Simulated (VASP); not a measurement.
# Hf2Pd (Fm-3m) in VASP: notebook

Runs on Hf2Pd. Level: PBE. Tasks: single point, relaxation of cell and atoms.

Program: VASP 6.6.1. These are calculated values, not measurements. Logs are shortened: lines on timing, memory, paths and dates and some standing lists are left out, and cuts for length are marked.

## 1. The cell of the first run

Symmetry: Fm-3m, No. 225, cubic system. The conventional cell has a = 6.455 Å, b = 6.455 Å, c = 6.455 Å, α = 90.00°, β = 90.00°, γ = 90.00°. Within 3.7 Å of Hf (site symmetry -43m) lie 4 Pd at 2.80 Å and 6 Hf at 3.23 Å. Within 3.7 Å of Pd (site symmetry m-3m) lie 8 Hf at 2.80 Å.

The cell was generated, and may not be a known phase.

## 2. Single point, PBE

The input, INCAR:

```
ALGO = Normal
EDIFF = 1E-6
ENCUT = 520
GGA = PE
ISIF = 2
ISMEAR = 0
LASPH = T
LCHARG = T
LELF = T
LREAL = F
LVHAR = T
LWAVE = F
NBANDS = 22
NELM = 100
PREC = Accurate
SIGMA = 0.1
```

The input, KPOINTS:

```
k-points
0
Gamma
  12 12 12
```

The input, POSCAR:

```
Hf2Pd
1.0
    0.0000000000      3.2274653173      3.2274653173
    3.2274653173      0.0000000000      3.2274653173
    3.2274653173      3.2274653173      0.0000000000
Hf Pd
2 1
Direct
    0.2500000000      0.2500000000      0.2500000000
    0.7500000000      0.7500000000      0.7500000000
    0.0000000000      0.0000000000      0.0000000000
```

Potentials or basis: VASP PAW PBE potentials, release 64 (Hf_pv, Pd).

Started as:

```bash
$ cat potpaw_PBE.64/Hf_pv/POTCAR potpaw_PBE.64/Pd/POTCAR > POTCAR
$ mpirun -np 1 vasp_std > vasp.out
```

OUTCAR:

```text
EDIFF = 1E-6
   ENCUT = 520
   GGA = PE
   ISIF = 2
   ISMEAR = 0
   LASPH = T
   LREAL = F
   NELM = 100
   PREC = Accurate

 ion  position               nearest neighbor table
   1  0.250  0.250  0.250-   3 2.80   3 2.80   3 2.80   3 2.80   2 3.23   2 3.23   2 3.23   2 3.23
                             2 3.23   2 3.23
   2  0.750  0.750  0.750-   3 2.80   3 2.80   3 2.80   3 2.80   1 3.23   1 3.23   1 3.23   1 3.23
                             1 3.23   1 3.23
   3  0.000  0.000  0.000-   2 2.80   2 2.80   2 2.80   1 2.80   2 2.80   1 2.80   1 2.80   1 2.80

  LATTYP: Found a face centered cubic cell.
 ALAT       =     6.4549306346

  Lattice vectors:

 A1 = (   0.0000000000,   3.2274653173,   3.2274653173)
 A2 = (   3.2274653173,   0.0000000000,   3.2274653173)
 A3 = (   3.2274653173,   3.2274653173,   0.0000000000)

Analysis of symmetry for initial positions (statically):
=====================================================================
 Subroutine PRICEL returns:
 Original cell was already a primitive cell.

 Routine SETGRP: Setting up the symmetry group for a
 face centered cubic supercell.

 Subroutine GETGRP returns: Found 48 space group operations
 (whereof 48 operations were pure point group operations)
 out of a pool of 48 trial point group operations.

The static configuration has the point symmetry O_h .

Analysis of symmetry for dynamics (positions and initial velocities):
=====================================================================
 Subroutine PRICEL returns:
 Original cell was already a primitive cell.

 Routine SETGRP: Setting up the symmetry group for a
 face centered cubic supercell.

 Subroutine GETGRP returns: Found 48 space group operations
 (whereof 48 operations were pure point group operations)
 out of a pool of 48 trial point group operations.

The dynamic configuration has the point symmetry O_h .

 Subroutine INISYM returns: Found 48 space group operations
 (whereof 48 operations are pure point group operations),
 and found     1 'primitive' translations

----------------------------------------------------------------------------------------

                                     Primitive cell

  volume of cell :      67.2380

  direct lattice vectors                    reciprocal lattice vectors
     0.000000000  3.227465317  3.227465317    -0.154920332  0.154920332  0.154920332
     3.227465317  0.000000000  3.227465317     0.154920332 -0.154920332  0.154920332
     3.227465317  3.227465317  0.000000000     0.154920332  0.154920332 -0.154920332

  length of vectors
     4.564325224  4.564325224  4.564325224     0.268329887  0.268329887  0.268329887

  position of ions in fractional coordinates (direct lattice)
     0.250000000  0.250000000  0.250000000
     0.750000000  0.750000000  0.750000000
     0.000000000  0.000000000  0.000000000

  ion indices of the primitive-cell ions
   primitive index   ion index
                 1           1
                 2           2
                 3           3

----------------------------------------------------------------------------------------

 KPOINTS: k-points

Automatic generation of k-mesh.
 Grid dimensions read from file:
 generate k-points for:   12   12   12

 Generating k-lattice:

  Cartesian coordinates                     Fractional coordinates (reciprocal lattice)
    -0.012910028  0.012910028  0.012910028     0.083333333  0.000000000  0.000000000
     0.012910028 -0.012910028  0.012910028     0.000000000  0.083333333  0.000000000
     0.012910028  0.012910028 -0.012910028     0.000000000  0.000000000  0.083333333

  Length of vectors
     0.022360824  0.022360824  0.022360824

  Shift w.r.t. Gamma in fractional coordinates (k-lattice)
     0.000000000  0.000000000  0.000000000

 Subroutine IBZKPT returns following result:
 ===========================================

 Found     72 irreducible k-points:

 Following reciprocal coordinates:
            Coordinates               Weight
  0.000000  0.000000  0.000000      1.000000
  0.083333  0.000000  0.000000      8.000000
  0.166667  0.000000  0.000000      8.000000
  0.250000  0.000000  0.000000      8.000000
  0.333333  0.000000  0.000000      8.000000
  0.416667  0.000000  0.000000      8.000000
[... 16 lines left out ...]
  0.500000  0.166667  0.000000     24.000000
 -0.416667  0.166667  0.000000     24.000000
 [... further k-points ...]
   k-points           NKPTS =     72   k-points in BZ     NKDIM =     72   number of bands    NBANDS=     22
   number of dos      NEDOS =    301   number of ions     NIONS =      3
   total plane-waves  NPLWV =  46656
   dimension x,y,z NGX =    36 NGY =   36 NGZ =   36
   dimension x,y,z NGXF=    72 NGYF=   72 NGZF=   72
   ions per type =               2   1
   NGX,Y,Z   is equivalent  to a cutoff of  13.11, 13.11, 13.11 a.u.
   NGXF,Y,Z  is equivalent  to a cutoff of  26.22, 26.22, 26.22 a.u.
 SYSTEM =  unknown system
   PREC   = accura    normal or accurate (medium, high low for compatibility)
   ISTART =      0    job   : 0-new  1-cont  2-samecut
   ICHARG =      2    charge: 1-file 2-atom 10-const
   ISPIN  =      1    spin polarized calculation?
   LNONCOLLINEAR =      F non collinear calculations
   LSORBIT =      F    spin-orbit coupling
   LASPH  =      T    aspherical Exc in radial PAW
   ENCUT  =  520.0 eV  38.22 Ry    6.18 a.u.   8.49  8.49  8.49*2*pi/ulx,y,z
   NELM   =    100;   NELMIN=  2; NELMDL= -5     # of ELM steps
   EDIFF  = 0.1E-05   stopping-criterion for ELM
   LREAL  =      F    real-space projection
   EDIFFG = 0.1E-04   stopping-criterion for IOM
   NSW    =      0    number of steps for IOM
   IBRION =     -1    ionic relax: 0-MD 1-quasi-New 2-CG
   NFREE  =      0    steps in history (QN), initial steepest desc. (CG)
   ISIF   =      2    stress and relaxation
   ISYM   =      2    0-nonsym 1-usesym 2-fastsym
   POTIM  = 0.5000    time-step for ionic-motion
   TEBEG  =    0.0;   TEEND  =   0.0 temperature during run
   PSTRESS=    0.0 pullay stress
   NELECT =      30.0000    total number of electrons
   NUPDOWN=      -1.0000    fix difference up-down
   EMIN   =  10.00;   EMAX   =-10.00  energy-range for DOS
   EFERMI =   0.00;   METHOD = LEGACY
   ISMEAR =     0;   SIGMA  =   0.10  broadening in eV -4-tet -1-fermi 0-gaus
   EFERMI_NEDOS =   21; number of points for ismear=-14 and -15
   IALGO  =     38    algorithm
   IMIX   =      4    mixing-type and parameters
     AMIX     =   0.40;   BMIX     =  1.00
     AMIX_MAG =   1.60;   BMIX_MAG =  1.00
  volume/ion in A,a.u.               =      22.41       151.25
  Fermi-wavevector in a.u.,A,eV,Ry     =   1.250961  2.363973 21.291794  1.564903
  Thomas-Fermi vector in A             =   2.384931
   LORBIT       =      0    0 simple, 1 ext, 2 COOP (PROOUT), +10 PAW based schemes
   GGA     = PE    functional components
   LHFCALC =     F    Hartree Fock is set to
   AEXX    =    0.0000 exact exchange contribution
   IVDW    =     0    specifies the selected vdW correction
   LEPSILON=     F    determine dielectric tensor
   LRPA    =     F    only Hartree local field effects (RPA)
 non-spin polarized calculation
 Gauss-broadening in eV      SIGMA  =   0.10
  energy-cutoff  :      520.00
  volume of cell :       67.24
 maximum number of plane-waves:      1837
 NGX is ok and might be reduce to    36
   NGX = 17   NGY = 17   NGZ = 17

 number of electron      29.9999998 magnetization

 Free energy of the ion-electron system (eV)
  ---------------------------------------------------
  ext. energy  EPLUGINS =         0.00000000
  ---------------------------------------------------
  free energy    TOTEN  =       -25.32211070 eV

  energy without entropy =      -25.29778006  energy(sigma->0) =      -25.30994538

 E-fermi :   5.4467     XC(G=0): -11.0179

 val. band max:        5.4344340486   @ k =  -0.3333   0.2500   0.0833
 cond. band min:       5.4507212881   @ k =  -0.4167   0.3333   0.0833
 fundamental gap:      0.0162872396
 Fermi energy:         5.4466687709

 k-point     1 :       0.0000    0.0000    0.0000
  band No.  band energies     occupation
      1     -25.7654      2.00000
      2     -25.7654      2.00000
      3     -25.7654      2.00000
      4     -25.4843      2.00000
      5     -25.4843      2.00000
      6     -25.4843      2.00000
[... 14 lines left out ...]
     21      11.4062      0.00000
     22      11.4586      0.00000

 k-point     2 :       0.0833    0.0000    0.0000
  band No.  band energies     occupation
      1     -25.7608      2.00000
      2     -25.7608      2.00000
      3     -25.7608      2.00000
      4     -25.4908      2.00000
      5     -25.4894      2.00000
      6     -25.4894      2.00000
[... 14 lines left out ...]
     21      11.0293      0.00000
     22      11.0293      0.00000

 k-point     3 :       0.1667    0.0000    0.0000
  band No.  band energies     occupation
      1     -25.7477      2.00000
      2     -25.7473      2.00000
      3     -25.7473      2.00000
      4     -25.5090      2.00000
      5     -25.5040      2.00000
      6     -25.5040      2.00000
[... 14 lines left out ...]
     21      10.2830      0.00000
     22      10.2830      0.00000

 k-point     4 :       0.2500    0.0000    0.0000
  band No.  band energies     occupation
      1     -25.7273      2.00000
      2     -25.7258      2.00000
      3     -25.7258      2.00000
      4     -25.5362      2.00000
      5     -25.5272      2.00000
      6     -25.5272      2.00000
[... 14 lines left out ...]
     21       9.5672      0.00000
     22       9.5673      0.00000

 k-point     5 :       0.3333    0.0000    0.0000
  band No.  band energies     occupation
      1     -25.7014      2.00000
      2     -25.6975      2.00000
      3     -25.6975      2.00000
      4     -25.5689      2.00000
      5     -25.5570      2.00000
      6     -25.5570      2.00000
[... 14 lines left out ...]
     21       8.9253      0.00000
     22       8.9390      0.00000

 k-point     6 :       0.4167    0.0000    0.0000
  band No.  band energies     occupation
      1     -25.6715      2.00000
      2     -25.6643      2.00000
      3     -25.6643      2.00000
      4     -25.6037      2.00000
      5     -25.5914      2.00000
      6     -25.5914      2.00000
[... 14 lines left out ...]
     21       8.4535      0.00000
     22       8.4689      0.00000

 k-point     7 :       0.5000    0.0000    0.0000
  band No.  band energies     occupation
      1     -25.6425      2.00000
      2     -25.6345      2.00000
      3     -25.6312      2.00000
      4     -25.6312      2.00000
      5     -25.6249      2.00000
      6     -25.6249      2.00000
[... 324 lines left out ...]
      6     -25.4802      2.00000
[... 14 lines left out ...]
     21       9.9690      0.00000
     22      10.6919      0.00000

 k-point    21 :       0.3333    0.1667    0.0000
  band No.  band energies     occupation
      1     -25.7620      2.00000
      2     -25.7603      2.00000
      3     -25.6635      2.00000
      4     -25.6024      2.00000
      5     -25.4944      2.00000
      6     -25.4927      2.00000
[... 14 lines left out ...]
     21       9.6023      0.00000
     22       9.7991      0.00000

 k-point    22 :       0.4167    0.1667    0.0000
  band No.  band energies     occupation
      1     -25.7444      2.00000
      2     -25.7401      2.00000
      3     -25.7032      2.00000
      4     -25.5635      2.00000
      5     -25.5169      2.00000
      6     -25.5143      2.00000
[... 14 lines left out ...]
     21       8.9108      0.00000
     22       9.0933      0.00000

 k-point    23 :       0.5000    0.1667    0.0000
  band No.  band energies     occupation
      1     -25.7371      2.00000
      2     -25.7195      2.00000
      3     -25.7121      2.00000
      4     -25.5461      2.00000
      5     -25.5435      2.00000
      6     -25.5287      2.00000
[... 14 lines left out ...]
     21       8.4707      0.00000
     22       8.7195      0.00000

 k-point    24 :      -0.4167    0.1667    0.0000
  band No.  band energies     occupation
      1     -25.7623      2.00000
      2     -25.6890      2.00000
      3     -25.6781      2.00000
      4     -25.5800      2.00000
      5     -25.5781      2.00000
      6     -25.5005      2.00000
[... 14 lines left out ...]
     21       8.6988      0.00000
     22       8.7973      0.00000

 [... further k-points ...]
[... 5 lines left out ...]
  --------------------------------------------------------------------------------------
  -------------------------------------------------------------------------------------
  Total       -0.3237546     -0.3237546     -0.3237546     -0.0000000      0.0000000      0.0000000
  in kB       -7.7145700     -7.7145700     -7.7145700     -0.0000000      0.0000000      0.0000000
  external PRESSURE =      -7.7145700 kB  Pullay stress =       0.0000000 kB

 VOLUME and BASIS-vectors are now :
 -----------------------------------------------------------------------------
  energy-cutoff  :      520.00
  volume of cell :       67.24
      direct lattice vectors                 reciprocal lattice vectors
     0.000000000  3.227465317  3.227465317    -0.154920332  0.154920332  0.154920332
     3.227465317  0.000000000  3.227465317     0.154920332 -0.154920332  0.154920332
     3.227465317  3.227465317  0.000000000     0.154920332  0.154920332 -0.154920332

 POSITION                                       TOTAL-FORCE (eV/Angst)
 -----------------------------------------------------------------------------------
      1.61373      1.61373      1.61373        -0.000000     -0.000000     -0.000000
      4.84120      4.84120      4.84120         0.000000     -0.000000     -0.000000
      0.00000      0.00000      0.00000         0.000000      0.000000      0.000000
 -----------------------------------------------------------------------------------
    total drift:                                0.000000      0.000000      0.000000

  FREE ENERGIE OF THE ION-ELECTRON SYSTEM (eV)
  ---------------------------------------------------
  free  energy   TOTEN  =       -25.3221106963 eV

  energy  without entropy=      -25.2977800583  energy(sigma->0) =      -25.30994538
```

It took 53 s on 1 thread of AMD EPYC 9R45 (Zen 5), shared host; peak memory 0.24 GiB.

Results:

```yaml
Free_energy: -25.3221 eV
Pressure: -0.8 GPa
Band_gap_on_the_k_mesh: zero (bands 15 and 16 overlap by 0.47 eV)
```

Levels at points of the mesh, in eV from the Fermi level:
```
           k point  band 11  band 12  band 13  band 14  band 15  band 16  band 17  band 18  band 19  band 20
(0.00, 0.00, 0.00)    -4.10    -4.10    -1.58    -1.58    -1.58     0.27     0.27     4.51     4.51     4.51
(0.50, 0.00, 0.00)    -4.16    -3.84    -3.36    -0.32    -0.32     1.30     1.34     1.34     1.62     1.62
(0.50, 0.50, 0.00)    -3.92    -3.72    -3.14    -0.71     0.09     0.63     1.28     1.28     2.09     2.09
```

Caveat: spin-orbit coupling is left out, which moves the levels of the heavy elements.

## 3. Relaxation of cell and atoms, PBE

This run uses another cell than the first one, of 22.35 Å³/atom.

The input, INCAR:

```
ALGO     = Normal         # electronic algorithm
EDIFF    = 1E-7           # SCF threshold, eV
EDIFFG   = -0.01          # ionic threshold
ENCUT    = 600            # plane-wave cutoff, eV
GGA      = PE             # functional
IBRION   = 2              # ionic algorithm
ISIF     = 3              # what is computed and relaxed
ISMEAR   = 0              # smearing method
LASPH    = T              # aspherical terms in the spheres
LCHARG   = F              # write CHGCAR
LREAL    = F              # projectors in reciprocal space
LWAVE    = F              # write WAVECAR
NELM     = 100            # most SCF steps
NSW      = 100            # ionic steps
PREC     = Accurate       # precision mode
SIGMA    = 0.1            # smearing width, eV
```

KPOINTS is that of step 2.

The input, POSCAR:

```
Hf2Pd
1.0
    0.0000000000      3.2245710592      3.2245710592
    3.2245710592      0.0000000000      3.2245710592
    3.2245710592      3.2245710592      0.0000000000
Hf Pd
2 1
Direct
    0.2500000000      0.2500000000      0.2500000000
    0.7500000000      0.7500000000      0.7500000000
    0.0000000000      0.0000000000      0.0000000000
```

Potentials or basis: VASP PAW PBE potentials, release 64 (Hf_pv, Pd).

Started as:

```bash
$ cat potpaw_PBE.64/Hf_pv/POTCAR potpaw_PBE.64/Pd/POTCAR > POTCAR
$ mpirun -np 1 vasp_std > vasp.out
```

Wall time 1.8 min (1 thread of AMD EPYC 9R45 (Zen 5), shared host); peak memory 0.27 GiB.

Results (log left out):

```yaml
Free_energy: -25.3235 eV
Relaxed_volume: 22.26 Å³/atom
Relaxed_cell: a = 4.554 Å, b = 4.554 Å, c = 4.554 Å, α = 60.00°, β = 60.00°, γ = 60.00°
Space_group_after_relaxing_to_0.1_Å: Fm-3m (No. 225)
Energy_gained_by_relaxing: 0.1 meV/atom
Ionic_steps: 3
Pressure_after_relaxing: 0.0 GPa
Band_gap_on_the_k_mesh: zero (bands 15 and 16 overlap by 0.48 eV)
```

The path:
| step | energy change (eV) | largest force (eV/Å) | pressure (GPa) | volume (Å³) |
| --- | --- | --- | --- | --- |
| 1 | 0.0000 | 0.0000 | -0.47 | 67.06 |
| 2 | 0.0003 | 0.0000 | 0.65 | 66.43 |
| 3 | -0.0004 | 0.0000 | 0.01 | 66.79 |

Final structure:
```
Hf Pd
1.0
     0.00000    3.22022    3.22022
     3.22022    0.00000    3.22022
     3.22022    3.22022    0.00000
Hf Pd
2 1
Direct
  0.25000 0.25000 0.25000
  0.75000 0.75000 0.75000
  0.00000 0.00000 0.00000
```

Levels at points of the mesh, in eV from the Fermi level:
```tsv
k point	band 13	band 14	band 15	band 16	band 17	band 18
(0.00, 0.00, 0.00)	-1.59	-1.59	-1.59	0.28	0.28	4.55
(0.50, 0.00, 0.00)	-3.36	-0.32	-0.32	1.31	1.35	1.35
(0.50, 0.50, 0.00)	-3.14	-0.72	0.09	0.64	1.30	1.30
```

Caveat: spin-orbit coupling is left out, which moves the levels of the heavy elements.
